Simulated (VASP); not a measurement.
All values below come from PBE GGA, VASP's PBE PAW potentials (set 64) (plane waves; VASP 6.6.1).

Input for VASP

INCAR:
```
SYSTEM = Be2C
PREC = Accurate
ENCUT = 520
EDIFF = 1E-6
NELM = 100
ALGO = Normal
LREAL = .FALSE.
LASPH = .TRUE.
ISMEAR = 0
SIGMA = 0.05
GGA = PE
LWAVE = .FALSE.
LCHARG = .FALSE.
ISIF = 2
AMIX = 1.0
BMIX = 1.0
IMIX = 1
```

**KPOINTS**
```
Automatic mesh
0
Gamma
8 8 8
0 0 0
```

**POSCAR**
```
Be2C
4.42680
  0.0000000000   0.5000000000   0.5000000000
  0.5000000000   0.0000000000   0.5000000000
  0.5000000000   0.5000000000   0.0000000000
Be C
2 1
Cartesian
  0.2500000000   0.2500000000   0.2500000000
  0.7500000000   0.7500000000   0.7500000000
  0.0000000000   0.0000000000   0.0000000000
```

POTCAR, in this order: Be C (PBE.64 set). Program: vasp_std.

Output

### OSZICAR
```
       N       E                     dE             d eps       ncg     rms          rms(c)
DAV:   1     0.549939543690E+01    0.54994E+01   -0.42088E+03   464   0.929E+02
DAV:   2    -0.180189186402E+02   -0.23518E+02   -0.22533E+02   752   0.127E+02
DAV:   3    -0.184351418568E+02   -0.41622E+00   -0.41622E+00   544   0.180E+01
DAV:   4    -0.184367154220E+02   -0.15736E-02   -0.15736E-02   752   0.123E+00
DAV:   5    -0.184367169563E+02   -0.15343E-05   -0.15343E-05   560   0.271E-02    0.515E+00
DAV:   6    -0.186316597006E+02   -0.19494E+00   -0.25603E+01   528   0.282E+01    0.596E+00
DAV:   7    -0.189940786719E+02   -0.36242E+00   -0.32598E+01   496   0.307E+01    0.683E+00
DAV:   8    -0.195693913169E+02   -0.57531E+00   -0.44844E+01   488   0.376E+01    0.773E+00
DAV:   9    -0.200339765362E+02   -0.46459E+00   -0.54643E+01   528   0.395E+01    0.877E+00
DAV:  10    -0.209496158326E+02   -0.91564E+00   -0.73785E+01   496   0.485E+01    0.980E+00
DAV:  11    -0.215297244560E+02   -0.58011E+00   -0.86414E+01   512   0.491E+01    0.110E+01
DAV:  12    -0.229057029537E+02   -0.13760E+01   -0.11497E+02   520   0.607E+01    0.121E+01
DAV:  13    -0.236163331519E+02   -0.71063E+00   -0.12964E+02   520   0.592E+01    0.134E+01
DAV:  14    -0.256038800880E+02   -0.19875E+01   -0.17214E+02   520   0.746E+01    0.146E+01
DAV:  15    -0.262269711385E+02   -0.62309E+00   -0.18448E+02   520   0.697E+01    0.160E+01
DAV:  16    -0.288632643200E+02   -0.26363E+01   -0.24206E+02   520   0.885E+01    0.171E+01
DAV:  17    -0.289805680201E+02   -0.11730E+00   -0.24470E+02   536   0.787E+01    0.183E+01
DAV:  18    -0.321854309214E+02   -0.32049E+01   -0.31399E+02   520   0.101E+02    0.192E+01
DAV:  19    -0.315780924301E+02    0.60734E+00   -0.30099E+02   536   0.860E+01    0.202E+01
DAV:  20    -0.350658774778E+02   -0.34878E+01   -0.37795E+02   528   0.111E+02    0.209E+01
DAV:  21    -0.336587371938E+02    0.14071E+01   -0.34821E+02   552   0.910E+01    0.216E+01
DAV:  22    -0.374918635482E+02   -0.38331E+01   -0.43099E+02   528   0.119E+02    0.221E+01
DAV:  23    -0.353013871354E+02    0.21905E+01   -0.38781E+02   552   0.946E+01    0.226E+01
DAV:  24    -0.391535253200E+02   -0.38521E+01   -0.46892E+02   544   0.123E+02    0.229E+01
DAV:  25    -0.362704233582E+02    0.28831E+01   -0.41081E+02   544   0.969E+01    0.232E+01
DAV:  26    -0.400919773798E+02   -0.38216E+01   -0.49029E+02   544   0.126E+02    0.233E+01
DAV:  27    -0.368793110899E+02    0.32127E+01   -0.42448E+02   552   0.980E+01    0.235E+01
DAV:  28    -0.407484963455E+02   -0.38692E+01   -0.50502E+02   544   0.128E+02    0.236E+01
DAV:  29    -0.372274014134E+02    0.35211E+01   -0.43259E+02   552   0.987E+01    0.237E+01
DAV:  30    -0.411185270869E+02   -0.38911E+01   -0.51322E+02   544   0.129E+02    0.238E+01
DAV:  31    -0.374845437491E+02    0.36340E+01   -0.43839E+02   544   0.990E+01    0.239E+01
DAV:  32    -0.413766172385E+02   -0.38921E+01   -0.51903E+02   544   0.130E+02    0.239E+01
DAV:  33    -0.375722615726E+02    0.38044E+01   -0.44037E+02   544   0.994E+01    0.239E+01
DAV:  34    -0.413930831342E+02   -0.38208E+01   -0.51977E+02   552   0.130E+02    0.239E+01
DAV:  35    -0.376253882251E+02    0.37677E+01   -0.44179E+02   552   0.993E+01    0.239E+01
DAV:  36    -0.414877060536E+02   -0.38623E+01   -0.52171E+02   552   0.130E+02    0.240E+01
DAV:  37    -0.377043562837E+02    0.37833E+01   -0.44236E+02   552   0.994E+01    0.240E+01
DAV:  38    -0.416652651315E+02   -0.39609E+01   -0.52483E+02   552   0.131E+02    0.240E+01
DAV:  39    -0.377804477524E+02    0.38848E+01   -0.44528E+02   552   0.997E+01    0.240E+01
DAV:  40    -0.416390223915E+02   -0.38586E+01   -0.52506E+02   552   0.130E+02    0.240E+01
DAV:  41    -0.377550054747E+02    0.38840E+01   -0.44390E+02   552   0.996E+01    0.240E+01
DAV:  42    -0.130856963583E+03   -0.93102E+02   -0.14109E+03   560   0.130E+02    0.285E+01
DAV:  43    -0.381963915550E+02    0.92661E+02   -0.51431E+02   544   0.106E+02    0.285E+01
DAV:  44    -0.599189843390E+02   -0.21723E+02   -0.70573E+02   560   0.132E+02    0.269E+01
DAV:  45    -0.382853117560E+02    0.21634E+02   -0.57257E+02   536   0.112E+02    0.265E+01
DAV:  46    -0.427401955191E+02   -0.44549E+01   -0.53019E+02   552   0.129E+02    0.239E+01
DAV:  47    -0.368244564995E+02    0.59157E+01   -0.44980E+02   536   0.109E+02    0.233E+01
DAV:  48    -0.426386754026E+02   -0.58142E+01   -0.50341E+02   536   0.126E+02    0.228E+01
```

stdout:
```
...
 WARNING: Sub-Space-Matrix is not hermitian in DAV            5
  4.034032425316833E-002
 WARNING: Sub-Space-Matrix is not hermitian in DAV            6
  4.178732443013158E-002
 WARNING: Sub-Space-Matrix is not hermitian in DAV            7
  1.526962061490803E-004
 WARNING: Sub-Space-Matrix is not hermitian in DAV            8
  3.356503949275647E-002
 WARNING: Sub-Space-Matrix is not hermitian in DAV            9
  -1.46794282356242
 WARNING: Sub-Space-Matrix is not hermitian in DAV           10
  0.575926362666147
 WARNING: Sub-Space-Matrix is not hermitian in DAV           11
 -6.254523593923234E-002
 WARNING: Sub-Space-Matrix is not hermitian in DAV           12
  0.246013952758971
 WARNING: Sub-Space-Matrix is not hermitian in DAV           13
  0.545124264818658
 WARNING: Sub-Space-Matrix is not hermitian in DAV           14
  -1.15486177745344
 WARNING: Sub-Space-Matrix is not hermitian in DAV           15
  1.092591086696276E-002
 WARNING: Sub-Space-Matrix is not hermitian in DAV           16
  2.638777221268129E-002

 -----------------------------------------------------------------------------
|                                                                             |
|     EEEEEEE  RRRRRR   RRRRRR   OOOOOOO  RRRRRR      ###     ###     ###     |
|     E        R     R  R     R  O     O  R     R     ###     ###     ###     |
|     E        R     R  R     R  O     O  R     R     ###     ###     ###     |
|     EEEEE    RRRRRR   RRRRRR   O     O  RRRRRR       #       #       #      |
|     E        R   R    R   R    O     O  R   R                               |
|     E        R    R   R    R   O     O  R    R      ###     ###     ###     |
|     EEEEEEE  R     R  R     R  OOOOOOO  R     R     ###     ###     ###     |
|                                                                             |
|     EDDAV: Call to ZHEGV failed. Returncode = 11 2 16                       |
|                                                                             |
|       ---->  I REFUSE TO CONTINUE WITH THIS SICK JOB ... BYE!!! <----       |
|                                                                             |
 -----------------------------------------------------------------------------
```

VASP stops with an error: EDDAV: Call to ZHEGV failed. Returncode = 11 2 16 ----> I REFUSE TO CONTINUE WITH THIS SICK JOB ... BYE!!! <----

The compound is Be2C in the antifluorite structure. The cell was not relaxed at this level. The run is one of a series of settings (AMIX = 1.0, BMIX = 1.0, IMIX = 1 against the base run), some of them coarse on purpose.
